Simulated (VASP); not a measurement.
Crystal: Ta3Si3N.

```xyz
7
Lattice="4.7792 0.0000 0.0000 0.0000 4.7792 0.0000 0.0000 0.0000 4.7792" Properties=species:S:1:pos:R:3 pbc="T T T"
Ta    2.3896    0.0000    0.0000
Ta    0.0000    2.3896    0.0000
Ta    0.0000    0.0000    2.3896
Si    0.0000    2.3896    2.3896
Si    2.3896    0.0000    2.3896
Si    2.3896    2.3896    0.0000
N     0.0000    0.0000    0.0000
```

The cell was built by a generator and needn't be a form met in nature.

| Quantity | Value |
| --- | --- |
| Program | VASP 6.6.1 |
| Task | relaxation of cell and atoms |
| Functional | PBE |
| Potentials or basis | VASP PAW PBE potentials, release 64 (Ta_pv, Si, N) |
| Cutoff | 520 eV |
| k mesh | 3 × 3 × 3 |
| Occupations | gaussian, width 0.15 eV |
| Spin | no spin polarisation |

At the start: pressure 14.6 GPa; volume 15.59 Å³/atom.

**Question.** Where does the relaxation end?

**Answer.** Over 3 steps the energy falls by 56.2 meV/atom and the volume is 16.96 Å³/atom (+8.7 %); space group Pm-3m (No. 221, to 0.05 Å).

The path:
```
step  energy change (eV)  largest force (eV/Å)  pressure (GPa)  volume (Å³)
   1              0.0000                0.0000           14.62       109.16
   2              0.3295                0.0000          -14.16       133.22
   3             -0.3936                0.0000           -0.41       118.69
```

Final structure:
```cif
data_structure
_symmetry_space_group_name_H-M 'P 1'
_symmetry_Int_Tables_number 1
_cell_length_a 4.9144
_cell_length_b 4.9144
_cell_length_c 4.9144
_cell_angle_alpha 90.000
_cell_angle_beta 90.000
_cell_angle_gamma 90.000
_cell_volume 118.69
loop_
_atom_site_label
_atom_site_type_symbol
_atom_site_fract_x
_atom_site_fract_y
_atom_site_fract_z
_atom_site_occupancy
Ta1 Ta 0.50000 0.00000 0.00000 1
Ta2 Ta 0.00000 0.50000 0.00000 1
Ta3 Ta 0.00000 0.00000 0.50000 1
Si1 Si 0.00000 0.50000 0.50000 1
Si2 Si 0.50000 0.00000 0.50000 1
Si3 Si 0.50000 0.50000 0.00000 1
N1 N 0.00000 0.00000 0.00000 1
```

Caveat: the k mesh is coarse (spacing up to 0.44 Å⁻¹), so the values aren't converged; the relaxation stopped at a loose force limit of 0.08 eV/Å, so its end isn't a converged minimum.

Timing: the PBE cell relaxation behind this (7 atoms in its input) took 24 s on 2 MPI ranks of Intel Xeon Platinum 8259CL (Skylake/Cascade Lake). Command: `mpirun -np 2 vasp_std > vasp.out`. The host was shared, so the time is rough.
